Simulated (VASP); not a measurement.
# NbB2 (P6/mmm) in VASP: notebook

The runs below take NbB2 through single point, relaxation of cell and atoms, with PBEsol.

All numbers are computed with VASP 6.6.1; they aren't measurements. Logs are shortened: lines on timing, memory, paths and dates and some standing lists are left out, and cuts for length are marked.

### Step 1. The cell of the first run

Symmetry: P6/mmm, No. 191, hexagonal system. The conventional cell has a = 3.070 Å, b = 3.070 Å, c = 3.294 Å, α = 90.00°, β = 90.00°, γ = 120.00°. Within 3.3 Å of Nb (site symmetry 6/mmm) lie 12 B at 2.42 Å and 8 Nb at 3.07 to 3.29 Å. B (site symmetry -6m2) has 3 B at 1.77 Å and 6 Nb at 2.42 Å within 2.5 Å.

### Step 2. Single point, PBEsol

Contents of INCAR:

```
ALGO = Normal ; EDIFF = 1E-6
ENCUT = 500 ; GGA = PS
GGA_COMPAT = False ; ISIF = 2
ISMEAR = 1 ; LASPH = True
LCHARG = True ; LELF = True
LREAL = False ; LVHAR = True
LWAVE = False ; NBANDS = 16
NELM = 120 ; PREC = Accurate
SIGMA = 0.1
```

Contents of KPOINTS:

```
k-points
0
Gamma
  7 7 5
```

Contents of POSCAR:

```
NbB2
1.0
    3.0700528292      0.0000000000      0.0000000000
   -1.5350264146      2.6587437410      0.0000000000
    0.0000000000      0.0000000000      3.2941220770
Nb B
1 2
Direct
    0.0000000000      0.0000000000      0.0000000000
    0.3333333333      0.6666666667      0.4999918144
    0.6666666667      0.3333333333      0.5000081856
```

Potentials or basis: VASP PAW PBE potentials, release 64 (Nb_sv, B).

Command:

```console
$ cat potpaw_PBE.64/Nb_sv/POTCAR potpaw_PBE.64/B/POTCAR > POTCAR
$ mpirun -np 1 vasp_std > vasp.out
```

OUTCAR:

```text
EDIFF = 1E-6
   ENCUT = 500
   GGA = PS
   ISIF = 2
   ISMEAR = 1
   LASPH = True
   LREAL = False
   NELM = 120
   PREC = Accurate

 ion  position               nearest neighbor table
   1  0.000  0.000  0.000-   2 2.42   3 2.42   2 2.42   3 2.42   3 2.42   2 2.42   3 2.42   2 2.42
                             2 2.42   3 2.42   3 2.42   2 2.42
   2  0.333  0.667  0.500-   3 1.77   3 1.77   3 1.77   1 2.42   1 2.42   1 2.42   1 2.42   1 2.42
                             1 2.42
   3  0.667  0.333  0.500-   2 1.77   2 1.77   2 1.77   1 2.42   1 2.42   1 2.42   1 2.42   1 2.42
                             1 2.42

  LATTYP: Found a hexagonal cell.
 ALAT       =     3.0700528292
 C/A-ratio  =     1.0729854697

  Lattice vectors:

 A1 = (   3.0700528292,   0.0000000000,   0.0000000000)
 A2 = (  -1.5350264146,   2.6587437410,   0.0000000000)
 A3 = (   0.0000000000,   0.0000000000,   3.2941220770)

Analysis of symmetry for initial positions (statically):
=====================================================================
 Subroutine PRICEL returns:
 Original cell was already a primitive cell.

 Routine SETGRP: Setting up the symmetry group for a
 hexagonal supercell.

 Subroutine GETGRP returns: Found 12 space group operations
 (whereof 12 operations were pure point group operations)
 out of a pool of 24 trial point group operations.

The static configuration has the point symmetry D_3d.

Analysis of symmetry for dynamics (positions and initial velocities):
=====================================================================
 Subroutine PRICEL returns:
 Original cell was already a primitive cell.

 Routine SETGRP: Setting up the symmetry group for a
 hexagonal supercell.

 Subroutine GETGRP returns: Found 12 space group operations
 (whereof 12 operations were pure point group operations)
 out of a pool of 24 trial point group operations.

The dynamic configuration has the point symmetry D_3d.

 Subroutine INISYM returns: Found 12 space group operations
 (whereof 12 operations are pure point group operations),
 and found     1 'primitive' translations

----------------------------------------------------------------------------------------

                                     Primitive cell

  volume of cell :      26.8882

  direct lattice vectors                    reciprocal lattice vectors
     3.070052829  0.000000000  0.000000000     0.325727294  0.188058741  0.000000000
    -1.535026415  2.658743741  0.000000000     0.000000000  0.376117482  0.000000000
     0.000000000  0.000000000  3.294122077     0.000000000  0.000000000  0.303571020

  length of vectors
     3.070052829  3.070052829  3.294122077     0.376117482  0.376117482  0.303571020

  position of ions in fractional coordinates (direct lattice)
     0.000000000  0.000000000  0.000000000
     0.333333333  0.666666667  0.499991814
     0.666666667  0.333333333  0.500008186

  ion indices of the primitive-cell ions
   primitive index   ion index
                 1           1
                 2           2
                 3           3

----------------------------------------------------------------------------------------

 KPOINTS: k-points

Automatic generation of k-mesh.
 Grid dimensions read from file:
 generate k-points for:    7    7    5

 Generating k-lattice:

  Cartesian coordinates                     Fractional coordinates (reciprocal lattice)
     0.046532471  0.026865534  0.000000000     0.142857143 -0.000000000  0.000000000
     0.000000000  0.053731069  0.000000000     0.000000000  0.142857143  0.000000000
     0.000000000  0.000000000  0.060714204     0.000000000  0.000000000  0.200000000

  Length of vectors
     0.053731069  0.053731069  0.060714204

  Shift w.r.t. Gamma in fractional coordinates (k-lattice)
     0.000000000  0.000000000  0.000000000

 Subroutine IBZKPT returns following result:
 ===========================================

 Found     32 irreducible k-points:

 Following reciprocal coordinates:
            Coordinates               Weight
  0.000000  0.000000  0.000000      1.000000
  0.142857  0.000000  0.000000      6.000000
  0.285714  0.000000  0.000000      6.000000
  0.428571  0.000000  0.000000      6.000000
  0.142857  0.142857  0.000000      6.000000
  0.285714  0.142857  0.000000     12.000000
[... 16 lines left out ...]
  0.000000  0.142857  0.400000      6.000000
  0.285714  0.000000  0.400000      6.000000
 [... further k-points ...]
   k-points           NKPTS =     32   k-points in BZ     NKDIM =     32   number of bands    NBANDS=     16
   number of dos      NEDOS =    301   number of ions     NIONS =      3
   total plane-waves  NPLWV =  13824
   dimension x,y,z NGX =    24 NGY =   24 NGZ =   24
   dimension x,y,z NGXF=    48 NGYF=   48 NGZF=   48
   ions per type =               1   2
   NGX,Y,Z   is equivalent  to a cutoff of  13.00, 13.00, 12.11 a.u.
   NGXF,Y,Z  is equivalent  to a cutoff of  25.99, 25.99, 24.22 a.u.
 SYSTEM =  unknown system
   PREC   = accura    normal or accurate (medium, high low for compatibility)
   ISTART =      0    job   : 0-new  1-cont  2-samecut
   ICHARG =      2    charge: 1-file 2-atom 10-const
   ISPIN  =      1    spin polarized calculation?
   LNONCOLLINEAR =      F non collinear calculations
   LSORBIT =      F    spin-orbit coupling
   LASPH  =      T    aspherical Exc in radial PAW
   ENCUT  =  500.0 eV  36.75 Ry    6.06 a.u.   5.60  5.60  6.01*2*pi/ulx,y,z
   NELM   =    120;   NELMIN=  2; NELMDL= -5     # of ELM steps
   EDIFF  = 0.1E-05   stopping-criterion for ELM
   LREAL  =      F    real-space projection
   EDIFFG = 0.1E-04   stopping-criterion for IOM
   NSW    =      0    number of steps for IOM
   IBRION =     -1    ionic relax: 0-MD 1-quasi-New 2-CG
   NFREE  =      0    steps in history (QN), initial steepest desc. (CG)
   ISIF   =      2    stress and relaxation
   ISYM   =      2    0-nonsym 1-usesym 2-fastsym
   POTIM  = 0.5000    time-step for ionic-motion
   TEBEG  =    0.0;   TEEND  =   0.0 temperature during run
   PSTRESS=    0.0 pullay stress
   NELECT =      19.0000    total number of electrons
   NUPDOWN=      -1.0000    fix difference up-down
   EMIN   =  10.00;   EMAX   =-10.00  energy-range for DOS
   EFERMI =   0.00;   METHOD = LEGACY
   ISMEAR =     1;   SIGMA  =   0.10  broadening in eV -4-tet -1-fermi 0-gaus
   EFERMI_NEDOS =   21; number of points for ismear=-14 and -15
   IALGO  =     38    algorithm
   IMIX   =      4    mixing-type and parameters
     AMIX     =   0.40;   BMIX     =  1.00
     AMIX_MAG =   1.60;   BMIX_MAG =  1.00
  volume/ion in A,a.u.               =       8.96        60.48
  Fermi-wavevector in a.u.,A,eV,Ry     =   1.458161  2.755524 28.929147  2.126232
  Thomas-Fermi vector in A             =   2.574878
   LORBIT       =      0    0 simple, 1 ext, 2 COOP (PROOUT), +10 PAW based schemes
   GGA     = PS    functional components
   LHFCALC =     F    Hartree Fock is set to
   AEXX    =    0.0000 exact exchange contribution
   IVDW    =     0    specifies the selected vdW correction
   LEPSILON=     F    determine dielectric tensor
   LRPA    =     F    only Hartree local field effects (RPA)
 non-spin polarized calculation
 Methfessel and Paxton  Order N= 1 SIGMA  =   0.10
  energy-cutoff  :      500.00
  volume of cell :       26.89
 maximum number of plane-waves:       702
 NGX is ok and might be reduce to    24
   NGX = 11   NGY = 11   NGZ = 13

 number of electron      19.0000000 magnetization

 Free energy of the ion-electron system (eV)
  ---------------------------------------------------
  ext. energy  EPLUGINS =         0.00000000
  ---------------------------------------------------
  free energy    TOTEN  =       -27.38360044 eV

  energy without entropy =      -27.38227777  energy(sigma->0) =      -27.38315955

 E-fermi :  12.9379     XC(G=0): -13.3121

 val. band max:       12.9311421583   @ k =   0.0000   0.1429   0.4000
 cond. band min:      12.9584164424   @ k =   0.1429   0.0000   0.2000
 fundamental gap:      0.0272742841
 Fermi energy:        12.9378641970

 k-point     1 :       0.0000    0.0000    0.0000
  band No.  band energies     occupation
      1     -42.7765      2.00000
      2     -19.0192      2.00000
      3     -18.5031      2.00000
      4     -18.5031      2.00000
      5      -1.6260      2.00000
      6       8.3972      2.00000
[... 8 lines left out ...]
     15      17.2024      0.00000
     16      17.3909      0.00000

 k-point     2 :       0.1429    0.0000    0.0000
  band No.  band energies     occupation
      1     -42.7575      2.00000
      2     -18.9920      2.00000
      3     -18.6675      2.00000
      4     -18.5400      2.00000
      5      -1.2032      2.00000
      6       7.4776      2.00000
[... 8 lines left out ...]
     15      18.9019      0.00000
     16      19.4259      0.00000

 k-point     3 :       0.2857    0.0000    0.0000
  band No.  band energies     occupation
      1     -42.7144      2.00000
      2     -19.0225      2.00000
      3     -18.9302      2.00000
      4     -18.6216      2.00000
      5      -0.0575      2.00000
      6       5.5982      2.00000
[... 8 lines left out ...]
     15      19.5411      0.00000
     16      22.2160      0.00000

 k-point     4 :       0.4286    0.0000    0.0000
  band No.  band energies     occupation
      1     -42.6795      2.00000
      2     -19.2946      2.00000
      3     -18.8801      2.00000
      4     -18.6861      2.00000
      5       1.5347      2.00000
      6       3.6434      2.00000
[... 8 lines left out ...]
     15      20.8934      0.00000
     16      21.4923      0.00000

 k-point     5 :       0.1429    0.1429    0.0000
  band No.  band energies     occupation
      1     -42.7264      2.00000
      2     -18.9474      2.00000
      3     -18.9028      2.00000
      4     -18.6235      2.00000
      5      -0.4158      2.00000
      6       6.3185      2.00000
[... 8 lines left out ...]
     15      19.5595      0.00000
     16      20.5123      0.00000

 k-point     6 :       0.2857    0.1429    0.0000
  band No.  band energies     occupation
      1     -42.6873      2.00000
      2     -19.1687      2.00000
      3     -18.8914      2.00000
      4     -18.7439      2.00000
      5       0.9841      2.00000
      6       4.7186      2.00000
[... 8 lines left out ...]
     15      19.9689      0.00000
     16      22.2430      0.00000
[... 267 lines left out ...]
 k-point    21 :       0.0000    0.0000    0.4000
  band No.  band energies     occupation
      1     -42.7534      2.00000
      2     -19.3813      2.00000
      3     -18.4738      2.00000
      4     -18.4738      2.00000
      5       0.4386      2.00000
      6       4.5459      2.00000
[... 8 lines left out ...]
     15      20.5787      0.00000
     16      23.4323      0.00000

 k-point    22 :       0.1429    0.0000    0.4000
  band No.  band energies     occupation
      1     -42.7346      2.00000
      2     -19.3453      2.00000
      3     -18.6314      2.00000
      4     -18.5084      2.00000
      5       0.5842      2.00000
      6       5.0435      2.00000
[... 8 lines left out ...]
     15      21.0026      0.00000
     16      22.4207      0.00000

 k-point    23 :       0.0000    0.1429    0.4000
  band No.  band energies     occupation
      1     -42.7346      2.00000
      2     -19.3453      2.00000
      3     -18.6314      2.00000
      4     -18.5084      2.00000
      5       0.5842      2.00000
      6       5.0435      2.00000
[... 8 lines left out ...]
     15      21.0025      0.00000
     16      22.4208      0.00000

 k-point    24 :       0.2857    0.0000    0.4000
  band No.  band energies     occupation
      1     -42.6920      2.00000
      2     -19.2631      2.00000
      3     -18.9729      2.00000
      4     -18.5853      2.00000
      5       0.9463      2.00000
      6       5.6202      2.00000
[... 8 lines left out ...]
     15      20.8768      0.00000
     16      23.7893      0.00000

 [... further k-points ...]

------------------------ aborting loop because EDIFF is reached ----------------------------------------

  FORCE on cell =-STRESS in cart. coord.  units (eV):
  Direction    XX          YY          ZZ          XY          YZ          ZX
  --------------------------------------------------------------------------------------
  -------------------------------------------------------------------------------------
  Total        1.0777370      1.0777370      0.2779891      0.0000000      0.0000000      0.0000000
  in kB       64.2186788     64.2186788     16.5644223      0.0000000      0.0000000      0.0000000
  external PRESSURE =      48.3339266 kB  Pullay stress =       0.0000000 kB

 VOLUME and BASIS-vectors are now :
 -----------------------------------------------------------------------------
  energy-cutoff  :      500.00
  volume of cell :       26.89
      direct lattice vectors                 reciprocal lattice vectors
     3.070052829  0.000000000  0.000000000     0.325727294  0.188058741  0.000000000
    -1.535026415  2.658743741  0.000000000     0.000000000  0.376117482  0.000000000
     0.000000000  0.000000000  3.294122077     0.000000000  0.000000000  0.303571020

 POSITION                                       TOTAL-FORCE (eV/Angst)
 -----------------------------------------------------------------------------------
      0.00000      0.00000      0.00000         0.000000      0.000000      0.000000
     -0.00000      1.77250      1.64703        -0.000000      0.000000      0.000334
      1.53503      0.88625      1.64709        -0.000000     -0.000000     -0.000334
 -----------------------------------------------------------------------------------
    total drift:                               -0.000000      0.000000     -0.000000

  FREE ENERGIE OF THE ION-ELECTRON SYSTEM (eV)
  ---------------------------------------------------
  free  energy   TOTEN  =       -27.3836004364 eV

  energy  without entropy=      -27.3822777675  energy(sigma->0) =      -27.38315955
```

Wall time 20 s (1 thread of Intel Xeon 8259CL, shared host); peak memory 0.14 GiB.

Results:

| Quantity | Value |
| --- | --- |
| Free energy | -27.3836 eV |
| Pressure | 4.8 GPa |
| Band gap on the k mesh | zero (an odd number of electrons rules out a gap without spin polarisation) |

Stress tensor (GPa, compression positive):
```
6.42 0.00 0.00
0.00 6.42 0.00
0.00 0.00 1.66
```

Levels at points of the mesh, in eV from the Fermi level:
```tsv
k point	band 6	band 7	band 8	band 9	band 10	band 11	band 12	band 13
(0.00, 0.00, 0.00)	-4.54	-4.50	-4.50	-3.32	1.22	1.22	3.13	3.13
```

Caveat: the k points lie up to 0.38 Å⁻¹ apart, too coarse for converged energies and pressures of a metal; the PAW data sets were made with another functional, which shifts forces and pressure a little.

### Step 3. Single point, PBEsol

This run uses another cell than the first one, of 9.10 Å³/atom.

Contents of INCAR:

```
SYSTEM = NbB2
PREC = Accurate ; ENCUT = 500
EDIFF = 1E-6 ; ISMEAR = 1
SIGMA = 0.1 ; LREAL = .False.
LASPH = .True. ; NELM = 120
ALGO = Normal ; ISIF = 2
LWAVE = .False. ; LCHARG = .False.
GGA = PS ; NBANDS = 16
GGA_COMPAT = .False.
```

Contents of KPOINTS:

```
regular mesh
0
Gamma
  7 7 5
  0 0 0
```

Contents of POSCAR:

```
NbB2
1.0
    3.0855584095      0.0000000000      0.0000000000
   -1.5427792047      2.6721719675      0.0000000000
    0.0000000000      0.0000000000      3.3107593394
Nb B
1 2
Direct
    0.0000000000      0.0000000000      0.0000000000
    0.3333333333      0.6666666667      0.4999918144
    0.6666666667      0.3333333333      0.5000081856
```

Potentials or basis: VASP PAW PBE potentials, release 64 (Nb_sv, B).

Command:

```console
$ cat potpaw_PBE.64/Nb_sv/POTCAR potpaw_PBE.64/B/POTCAR > POTCAR
$ mpirun -np 1 vasp_std > vasp.out
```

It took 22 s on 1 thread of Intel Xeon 8259CL, shared host; peak memory 0.14 GiB.

Results (log left out):

| Item | Value |
| --- | --- |
| Free energy | -27.3902 eV |
| Pressure | 0.1 GPa |
| Band gap on the k mesh | zero (an odd number of electrons rules out a gap without spin polarisation) |

Stress tensor (GPa, compression positive):
```
 1.51  0.00  0.00
 0.00  1.51  0.00
 0.00  0.00 -2.67
```

Levels at points of the mesh, in eV from the Fermi level:
| k point | band 7 | band 8 | band 9 | band 10 | band 11 | band 12 |
| --- | --- | --- | --- | --- | --- | --- |
| (0.00, 0.00, 0.00) | -4.43 | -4.43 | -3.30 | 1.18 | 1.18 | 3.07 |

Caveat: the k points lie up to 0.38 Å⁻¹ apart, too coarse for converged energies and pressures of a metal; the PAW data sets were made with another functional, which shifts forces and pressure a little.

### Step 4. Relaxation of cell and atoms, PBEsol

This run uses another cell than the first one, of 9.10 Å³/atom.

Contents of INCAR:

```
SYSTEM = NbB2
ALGO = Normal ; EDIFF = 1E-7
EDIFFG = -0.03 ; ENCUT = 500
GGA = PS ; GGA_COMPAT = .False.
IBRION = 2 ; ISIF = 3
ISMEAR = 1 ; LASPH = .True.
LCHARG = .False. ; LREAL = .False.
LWAVE = .False. ; NELM = 120
NELMIN = 4 ; NSW = 60
PREC = Accurate ; SIGMA = 0.1
```

Contents of KPOINTS:

```
k-points
0
Gamma
  7 7 5
  0 0 0
```

Contents of POSCAR:

```
NbB2
1.0
    3.0600000000      0.0000000000      0.0000000000
   -1.5300000000      2.6500377356      0.0000000000
    0.0000000000      0.0000000000      3.3660000000
Nb B
1 2
Direct
    0.0000000000      0.0000000000      0.0000000000
    0.3333333333      0.6666666667      0.5000000000
    0.6666666667      0.3333333333      0.5000000000
```

Command:

```console
$ cat potpaw_PBE.64/Nb_sv/POTCAR potpaw_PBE.64/B/POTCAR > POTCAR
$ mpirun -np 1 vasp_std > vasp.out
```

Run time: 81 s. Hardware: 1 thread of Intel Xeon 8259CL, shared host; peak memory 0.15 GiB.

Results (log left out):

```
Free energy                           : -27.3932 eV
Relaxed volume                        : 9.10 Å³/atom
Relaxed cell                          : a = 3.100 Å, b = 3.100 Å, c = 3.280 Å, α = 90.00°, β = 90.00°, γ = 120.00°
Space group after relaxing (to 0.1 Å) : P6/mmm (No. 191)
Energy gained by relaxing             : 7.3 meV/atom
Ionic steps                           : 6
Pressure after relaxing               : -0.2 GPa
Band gap on the k mesh                : zero (an odd number of electrons rules out a gap without spin polarisation)
```

Stress tensor (GPa, compression positive):
```
-0.33  0.00  0.00
 0.00 -0.33  0.00
 0.00  0.00  0.09
```

Step by step:
| step | energy change (eV) | largest force (eV/Å) | pressure (GPa) | volume (Å³) |
| --- | --- | --- | --- | --- |
| 1 | 0.0000 | 0.0000 | 0.78 | 27.30 |
| 2 | -0.0184 | 0.0000 | -1.73 | 27.46 |
| 3 | -0.0198 | 0.0000 | -2.77 | 27.54 |
| 4 | -0.0200 | 0.0000 | -2.50 | 27.52 |
| 5 | -0.0177 | 0.0000 | 3.38 | 26.98 |
| 6 | -0.0220 | 0.0000 | -0.19 | 27.30 |

Final structure:
```
CELL_PARAMETERS angstrom
3.09990 0.00000 0.00000
-1.54995 2.68459 0.00000
0.00000 0.00000 3.28035
ATOMIC_POSITIONS crystal
Nb 0.00000 0.00000 0.00000
B 0.33333 0.66667 0.50000
B 0.66667 0.33333 0.50000
```

Levels at points of the mesh, in eV from the Fermi level:
```
           k point  band 5  band 6  band 7  band 8  band 9  band 10  band 11  band 12  band 13
(0.00, 0.00, 0.00)  -14.49   -4.58   -4.58   -4.49   -3.21     1.13     1.13     3.14     3.14
```

Caveat: the k points lie up to 0.38 Å⁻¹ apart in the final cell, too coarse for converged energies and pressures of a metal; the PAW data sets were made with another functional, which shifts forces and pressure a little.

### Step 5. The runs side by side

```csv
task,cell,gap on the mesh (eV),pressure (GPa)
single point,"a = 3.070, b = 3.070, c = 3.294 Å, angles 90.0, 90.0, 120.0°, 3 atoms",none,4.8
single point,"a = 3.086, b = 3.086, c = 3.311 Å, angles 90.0, 90.0, 120.0°, 3 atoms",none,0.1
relaxation of cell and atoms,"relaxed from a = 3.060, b = 3.060, c = 3.366 Å, angles 90.0, 90.0, 120.0°, 3 atoms",none,-0.2
```

Alike in all rows: level PBEsol; potentials or basis VASP PAW PBE potentials, release 64 (Nb_sv, B); no spin polarisation; k mesh 7 × 7 × 5; cutoff (eV) 500; smearing methfessel-paxton 0.1 eV.

Caveats: all runs use coarse meshes; the PAW data sets were made with another functional, which shifts forces and pressure a little.

Absolute energies hang on the potentials; compare differences alone.
